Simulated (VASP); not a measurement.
# LaS (Pm-3m) in VASP: a series of runs

LaS is run at these levels: PBEsol; tasks: relaxation of cell and atoms, single point.

Everything below comes from runs of VASP 6.6.1. Logs are shortened: lines on timing, memory, paths and dates and some standing lists are left out, and cuts for length are marked.

## (1) The cell of the first run

The structure is cubic, space group Pm-3m (No. 221). Conventional cell: a = 3.203 Å, b = 3.203 Å, c = 3.203 Å, α = 90.00°, β = 90.00°, γ = 90.00°. La (site symmetry m-3m) has 8 S at 2.77 Å and 6 La at 3.20 Å within 3.7 Å. Within 3.7 Å of S (site symmetry m-3m) lie 8 La at 2.77 Å and 6 S at 3.20 Å.

## (2) Relaxation of cell and atoms, PBEsol, target pressure 60 GPa, at which the enthalpy is minimised

File INCAR:

```
ALGO = Normal
EDIFF = 1E-7
EDIFFG = -0.004
ENCUT = 500
GGA = PS
GGA_COMPAT = F
IBRION = 2
ISIF = 3
ISMEAR = 0
LASPH = T
LCHARG = F
LMAXMIX = 6
LREAL = F
LWAVE = F
NELM = 200
NELMIN = 4
NSW = 70
PREC = Accurate
PSTRESS = 600.0
SIGMA = 0.1
```

File KPOINTS:

```
k-points
0
Gamma
  12 12 12
```

File POSCAR:

```
LaS
1.0
    3.2029605233      0.0000000000      0.0000000000
    0.0000000000      3.2029605233      0.0000000000
    0.0000000000      0.0000000000      3.2029605233
La S
1 1
Direct
    0.0000000000      0.0000000000      0.0000000000
    0.5000000000      0.5000000000      0.5000000000
```

Potentials or basis: VASP PAW PBE potentials, release 64 (La, S).

The run is started by

```
> cat potpaw_PBE.64/La/POTCAR potpaw_PBE.64/S/POTCAR > POTCAR
> mpirun -np 1 vasp_std > vasp.out
```

OUTCAR:

```text
EDIFF = 1E-7
   EDIFFG = -0.004
   ENCUT = 500
   GGA = PS
   IBRION = 2
   ISIF = 3
   ISMEAR = 0
   LASPH = T
   LREAL = F
   NELM = 200
   NELMIN = 4
   NSW = 70
   PREC = Accurate
   PSTRESS = 600.0

 ion  position               nearest neighbor table
   1  0.000  0.000  0.000-   2 2.77   2 2.77   2 2.77   2 2.77   2 2.77   2 2.77   2 2.77   2 2.77

   2  0.500  0.500  0.500-   1 2.77   1 2.77   1 2.77   1 2.77   1 2.77   1 2.77   1 2.77   1 2.77

  LATTYP: Found a simple cubic cell.
 ALAT       =     3.2029605233

  Lattice vectors:

 A1 = (   3.2029605233,   0.0000000000,   0.0000000000)
 A2 = (   0.0000000000,   3.2029605233,   0.0000000000)
 A3 = (   0.0000000000,   0.0000000000,   3.2029605233)

Analysis of symmetry for initial positions (statically):
=====================================================================
 Subroutine PRICEL returns:
 Original cell was already a primitive cell.

 Routine SETGRP: Setting up the symmetry group for a
 simple cubic supercell.

 Subroutine GETGRP returns: Found 48 space group operations
 (whereof 48 operations were pure point group operations)
 out of a pool of 48 trial point group operations.

The static configuration has the point symmetry O_h .

Analysis of symmetry for dynamics (positions and initial velocities):
=====================================================================
 Subroutine PRICEL returns:
 Original cell was already a primitive cell.

 Routine SETGRP: Setting up the symmetry group for a
 simple cubic supercell.

 Subroutine GETGRP returns: Found 48 space group operations
 (whereof 48 operations were pure point group operations)
 out of a pool of 48 trial point group operations.

The dynamic configuration has the point symmetry O_h .

 Subroutine INISYM returns: Found 48 space group operations
 (whereof 48 operations are pure point group operations),
 and found     1 'primitive' translations

----------------------------------------------------------------------------------------

                                     Primitive cell

  volume of cell :      32.8590

  direct lattice vectors                    reciprocal lattice vectors
     3.202960523  0.000000000  0.000000000     0.312211154  0.000000000  0.000000000
     0.000000000  3.202960523  0.000000000     0.000000000  0.312211154  0.000000000
     0.000000000  0.000000000  3.202960523     0.000000000  0.000000000  0.312211154

  length of vectors
     3.202960523  3.202960523  3.202960523     0.312211154  0.312211154  0.312211154

  position of ions in fractional coordinates (direct lattice)
     0.000000000  0.000000000  0.000000000
     0.500000000  0.500000000  0.500000000

  ion indices of the primitive-cell ions
   primitive index   ion index
                 1           1
                 2           2

----------------------------------------------------------------------------------------

 KPOINTS: k-points

Automatic generation of k-mesh.
 Grid dimensions read from file:
 generate k-points for:   12   12   12

 Generating k-lattice:

  Cartesian coordinates                     Fractional coordinates (reciprocal lattice)
     0.026017596  0.000000000  0.000000000     0.083333333  0.000000000  0.000000000
     0.000000000  0.026017596  0.000000000     0.000000000  0.083333333  0.000000000
     0.000000000  0.000000000  0.026017596     0.000000000  0.000000000  0.083333333

  Length of vectors
     0.026017596  0.026017596  0.026017596

  Shift w.r.t. Gamma in fractional coordinates (k-lattice)
     0.000000000  0.000000000  0.000000000

 Subroutine IBZKPT returns following result:
 ===========================================

 Found     84 irreducible k-points:

 Following reciprocal coordinates:
            Coordinates               Weight
  0.000000  0.000000  0.000000      1.000000
  0.083333  0.000000  0.000000      6.000000
  0.166667  0.000000  0.000000      6.000000
  0.250000  0.000000  0.000000      6.000000
  0.333333  0.000000  0.000000      6.000000
  0.416667  0.000000  0.000000      6.000000
[... 16 lines left out ...]
  0.333333  0.333333  0.000000     12.000000
  0.416667  0.333333  0.000000     24.000000
 [... further k-points ...]
   k-points           NKPTS =     84   k-points in BZ     NKDIM =     84   number of bands    NBANDS=     12
   number of dos      NEDOS =    301   number of ions     NIONS =      2
   total plane-waves  NPLWV =  13824
   dimension x,y,z NGX =    24 NGY =   24 NGZ =   24
   dimension x,y,z NGXF=    48 NGYF=   48 NGZF=   48
   ions per type =               1   1
   NGX,Y,Z   is equivalent  to a cutoff of  12.46, 12.46, 12.46 a.u.
   NGXF,Y,Z  is equivalent  to a cutoff of  24.91, 24.91, 24.91 a.u.
 SYSTEM =  unknown system
   PREC   = accura    normal or accurate (medium, high low for compatibility)
   ISTART =      0    job   : 0-new  1-cont  2-samecut
   ICHARG =      2    charge: 1-file 2-atom 10-const
   ISPIN  =      1    spin polarized calculation?
   LNONCOLLINEAR =      F non collinear calculations
   LSORBIT =      F    spin-orbit coupling
   LASPH  =      T    aspherical Exc in radial PAW
   ENCUT  =  500.0 eV  36.75 Ry    6.06 a.u.   5.84  5.84  5.84*2*pi/ulx,y,z
   NELM   =    200;   NELMIN=  4; NELMDL= -5     # of ELM steps
   EDIFF  = 0.1E-06   stopping-criterion for ELM
   LREAL  =      F    real-space projection
   EDIFFG = -.4E-02   stopping-criterion for IOM
   NSW    =     70    number of steps for IOM
   IBRION =      2    ionic relax: 0-MD 1-quasi-New 2-CG
   NFREE  =      1    steps in history (QN), initial steepest desc. (CG)
   ISIF   =      3    stress and relaxation
   ISYM   =      2    0-nonsym 1-usesym 2-fastsym
   POTIM  = 0.5000    time-step for ionic-motion
   TEBEG  =    0.0;   TEEND  =   0.0 temperature during run
   PSTRESS=  600.0 pullay stress
   NELECT =      17.0000    total number of electrons
   NUPDOWN=      -1.0000    fix difference up-down
   EMIN   =  10.00;   EMAX   =-10.00  energy-range for DOS
   EFERMI =   0.00;   METHOD = LEGACY
   ISMEAR =     0;   SIGMA  =   0.10  broadening in eV -4-tet -1-fermi 0-gaus
   EFERMI_NEDOS =   21; number of points for ismear=-14 and -15
   IALGO  =     38    algorithm
   IMIX   =      4    mixing-type and parameters
     AMIX     =   0.40;   BMIX     =  1.00
     AMIX_MAG =   1.60;   BMIX_MAG =  1.00
  volume/ion in A,a.u.               =      16.43       110.87
  Fermi-wavevector in a.u.,A,eV,Ry     =   1.314235  2.483543 23.500153  1.727212
  Thomas-Fermi vector in A             =   2.444502
   LORBIT       =      0    0 simple, 1 ext, 2 COOP (PROOUT), +10 PAW based schemes
   GGA     = PS    functional components
   LHFCALC =     F    Hartree Fock is set to
   AEXX    =    0.0000 exact exchange contribution
   IVDW    =     0    specifies the selected vdW correction
   LEPSILON=     F    determine dielectric tensor
   LRPA    =     F    only Hartree local field effects (RPA)
 conjugate gradient relaxation of ions
 non-spin polarized calculation
 Gauss-broadening in eV      SIGMA  =   0.10
  energy-cutoff  :      500.00
  volume of cell :       32.86
 maximum number of plane-waves:       860
 NGX is ok and might be reduce to    24
   NGX = 11   NGY = 11   NGZ = 11

--------------------------------------- Ionic step        1  -------------------------------------------

 number of electron      16.9999997 magnetization

 Free energy of the ion-electron system (eV)
  ---------------------------------------------------
  ext. energy  EPLUGINS =         0.00000000
  ---------------------------------------------------
  free energy    TOTEN  =       -12.46403601 eV

  energy without entropy =      -12.46021090  energy(sigma->0) =      -12.46212345

------------------------ aborting loop because EDIFF is reached ----------------------------------------

  FORCE on cell =-STRESS in cart. coord.  units (eV):
  Direction    XX          YY          ZZ          XY          YZ          ZX
  --------------------------------------------------------------------------------------
  -------------------------------------------------------------------------------------
  Total        9.1982034      9.1982034      9.1982034      0.0000000      0.0000000     -0.0000000
  in kB      448.4962675    448.4962675    448.4962675      0.0000000      0.0000000     -0.0000000
  external PRESSURE =    -151.5037325 kB  Pullay stress =     600.0000000 kB

 VOLUME and BASIS-vectors are now :
 -----------------------------------------------------------------------------
  energy-cutoff  :      500.00
  volume of cell :       32.86
      direct lattice vectors                 reciprocal lattice vectors
     3.202960523  0.000000000  0.000000000     0.312211154  0.000000000  0.000000000
     0.000000000  3.202960523  0.000000000     0.000000000  0.312211154  0.000000000
     0.000000000  0.000000000  3.202960523     0.000000000  0.000000000  0.312211154
[... 198 lines left out ...]
  FREE ENERGIE OF THE ION-ELECTRON SYSTEM (eV)
  ---------------------------------------------------
  free  energy   TOTEN  =       -11.9065903397 eV

  energy  without entropy=      -11.9029286045  energy(sigma->0) =      -11.90475947

  enthalpy is  TOTEN    =        -0.2454930485 eV   P V=       11.6610972912

--------------------------------------- Ionic step        7  -------------------------------------------

 number of electron      17.0000004 magnetization

 Free energy of the ion-electron system (eV)
  ---------------------------------------------------
  ext. energy  EPLUGINS =         0.00000000
  ---------------------------------------------------
  free energy    TOTEN  =       -11.88794925 eV

  energy without entropy =      -11.88429527  energy(sigma->0) =      -11.88612226

 E-fermi :  15.1861     XC(G=0): -12.6434

 val. band max:       15.1800270334   @ k =   0.3333   0.2500   0.0000
 cond. band min:      15.2028473101   @ k =   0.3333   0.1667   0.1667
 fundamental gap:      0.0228202767
 Fermi energy:        15.1860973110

 k-point     1 :       0.0000    0.0000    0.0000
  band No.  band energies     occupation
      1     -17.8994      2.00000
      2      -0.4016      2.00000
      3      -0.4016      2.00000
      4      -0.4016      2.00000
      5       0.0723      2.00000
      6      11.9087      2.00000
      7      11.9087      2.00000
      8      13.0797      2.00000
      9      13.0797      2.00000
     10      13.0797      2.00000
     11      17.7466      0.00000
     12      17.7466      0.00000

 k-point     2 :       0.0833    0.0000    0.0000
  band No.  band energies     occupation
      1     -17.8652      2.00000
      2      -1.2710      2.00000
      3      -0.3653      2.00000
      4      -0.3653      2.00000
      5       0.8250      2.00000
      6      11.8961      2.00000
      7      11.9882      2.00000
      8      12.9311      2.00000
      9      12.9311      2.00000
     10      13.1285      2.00000
     11      17.6675      0.00000
     12      17.7199      0.00000
[... 316 lines left out ...]
 k-point    24 :       0.4167    0.3333    0.0000
  band No.  band energies     occupation
      1     -17.0193      2.00000
      2      -3.7075      2.00000
      3      -2.6211      2.00000
      4       0.4792      2.00000
      5       1.5123      2.00000
      6      10.0172      2.00000
      7      11.2427      2.00000
      8      11.8018      2.00000
      9      15.2377      0.46528
     10      16.9040      0.00000
     11      17.3025      0.00000
     12      17.4413      0.00000

 [... further k-points ...]

------------------------ aborting loop because EDIFF is reached ----------------------------------------

  FORCE on cell =-STRESS in cart. coord.  units (eV):
  Direction    XX          YY          ZZ          XY          YZ          ZX
  --------------------------------------------------------------------------------------
  -------------------------------------------------------------------------------------
  Total       11.6429680     11.6429680     11.6429680     -0.0000000     -0.0000000     -0.0000000
  in kB      600.0302626    600.0302626    600.0302626     -0.0000000     -0.0000000     -0.0000000
  external PRESSURE =       0.0302626 kB  Pullay stress =     600.0000000 kB

 VOLUME and BASIS-vectors are now :
 -----------------------------------------------------------------------------
  energy-cutoff  :      500.00
  volume of cell :       31.09
      direct lattice vectors                 reciprocal lattice vectors
     3.144370485  0.000000000 -0.000000000     0.318028682 -0.000000000  0.000000000
     0.000000000  3.144370485  0.000000000    -0.000000000  0.318028682  0.000000000
    -0.000000000 -0.000000000  3.144370485     0.000000000 -0.000000000  0.318028682

 POSITION                                       TOTAL-FORCE (eV/Angst)
 -----------------------------------------------------------------------------------
      0.00000      0.00000      0.00000        -0.000000      0.000000      0.000000
      1.57219      1.57219      1.57219         0.000000     -0.000000      0.000000
 -----------------------------------------------------------------------------------
    total drift:                               -0.000000      0.000000     -0.000000

  FREE ENERGIE OF THE ION-ELECTRON SYSTEM (eV)
  ---------------------------------------------------
  free  energy   TOTEN  =       -11.8879492534 eV

  energy  without entropy=      -11.8842952663  energy(sigma->0) =      -11.88612226

  enthalpy is  TOTEN    =        -0.2455684244 eV   P V=       11.6423808290

 reached required accuracy - stopping structural energy minimisation
```

Wall time 2.4 min (1 thread of Intel Xeon (Emerald Rapids), shared host); peak memory 0.18 GiB.

What came out:

```
Free energy                                                : -11.8879 eV
Relaxed volume                                             : 15.54 Å³/atom
Relaxed cell                                               : a = 3.144 Å, b = 3.144 Å, c = 3.144 Å, α = 90.00°, β = 90.00°, γ = 90.00°
Space group after relaxing (to 0.1 Å)                      : Pm-3m (No. 221)
Energy change on relaxing (the run minimises the enthalpy) : +288.0 meV/atom
Ionic steps                                                : 7
Pressure after relaxing                                    : 60.0 GPa
Band gap on the k mesh                                     : zero (an odd number of electrons rules out a gap without spin polarisation)
```

The path:
| step | energy change (eV) | largest force (eV/Å) | pressure (GPa) | volume (Å³) |
| --- | --- | --- | --- | --- |
| 1 | 0.0000 | 0.0000 | 44.85 | 32.86 |
| 2 | 3.4534 | 0.0000 | 129.27 | 26.01 |
| 3 | 0.5257 | 0.0000 | 58.71 | 31.22 |
| 4 | 0.5704 | 0.0000 | 59.86 | 31.10 |
| 5 | 0.5833 | 0.0000 | 60.19 | 31.07 |
| 6 | 0.5574 | 0.0000 | 59.52 | 31.14 |
| 7 | 0.5761 | 0.0000 | 60.00 | 31.09 |

Final structure:
```
La S
1.0
     3.14437    0.00000    0.00000
     0.00000    3.14437    0.00000
     0.00000    0.00000    3.14437
La S
1 1
Direct
  0.00000 0.00000 0.00000
  0.50000 0.50000 0.50000
```

Caveat: the cell is relaxed towards a set pressure, so the run minimises the enthalpy, not the energy; the PAW data sets were made with another functional, which shifts forces and pressure a little; spin-orbit coupling is left out, which moves the levels of the heavy elements; an odd number of electrons without spin polarisation forces a metal; a magnetic or distorted state may lie lower.

## (3) Single point, PBEsol

This run uses another cell than the first one, of 17.56 Å³/atom.

File INCAR:

```
PREC     = Accurate       # precision mode
ENCUT    = 500            # plane-wave cutoff, eV
EDIFF    = 1E-6           # SCF threshold, eV
ISMEAR   = 0              # smearing method
SIGMA    = 0.1            # smearing width, eV
LREAL    = F              # projectors in reciprocal space
LASPH    = T              # aspherical terms in the spheres
NELM     = 200            # most SCF steps
ALGO     = Normal         # electronic algorithm
ISIF     = 2              # what is computed and relaxed
LWAVE    = F              # write WAVECAR
LCHARG   = F              # write CHGCAR
GGA      = PS             # functional
NBANDS   = 16             # bands
GGA_COMPAT= F            
LMAXMIX  = 6              # l up to which the mixer works
```

File KPOINTS:

```
Automatic mesh
0
Gamma
  12 12 12
```

File POSCAR:

```
LaS
1.0
    3.2748761502      0.0000000000      0.0000000000
    0.0000000000      3.2748761502      0.0000000000
    0.0000000000      0.0000000000      3.2748761502
La S
1 1
Direct
    0.0000000000      0.0000000000      0.0000000000
    0.5000000000      0.5000000000      0.5000000000
```

Potentials or basis: VASP PAW PBE potentials, release 64 (La, S).

The run is started by

```
> cat potpaw_PBE.64/La/POTCAR potpaw_PBE.64/S/POTCAR > POTCAR
> mpirun -np 1 vasp_std > vasp.out
```

It took 27 s on 1 thread of Intel Xeon (Emerald Rapids), shared host; peak memory 0.18 GiB.

Results (log left out):

* Free energy: -12.9877 eV
* Pressure: 29.9 GPa
* Band gap on the k mesh: zero (an odd number of electrons rules out a gap without spin polarisation)

Levels at points of the mesh, in eV from the Fermi level:
| k point | band 4 | band 5 | band 6 | band 7 | band 8 | band 9 | band 10 | band 11 | band 12 | band 13 |
| --- | --- | --- | --- | --- | --- | --- | --- | --- | --- | --- |
| (0.00, 0.00, 0.00) | -15.76 | -14.77 | -2.66 | -2.66 | -2.29 | -2.29 | -2.29 | 2.34 | 2.34 | 2.34 |
| (0.50, 0.00, 0.00) | -15.36 | -11.80 | -6.84 | -3.89 | -3.89 | -0.93 | 0.66 | 2.20 | 2.35 | 2.35 |
| (0.50, 0.50, 0.00) | -15.06 | -14.31 | -4.04 | -4.04 | -2.72 | -0.73 | 1.56 | 1.56 | 1.74 | 2.41 |
| (0.50, 0.50, 0.50) | -17.25 | -13.13 | -7.53 | -7.53 | -7.53 | 2.58 | 2.58 | 2.58 | 3.04 | 3.04 |

Caveat: the cell stands under pressure; the PAW data sets were made with another functional, which shifts forces and pressure a little; spin-orbit coupling is left out, which moves the levels of the heavy elements; an odd number of electrons without spin polarisation forces a metal; a magnetic or distorted state may lie lower.

The gap in the log of VASP goes by the Fermi energy; the results here count the filled bands.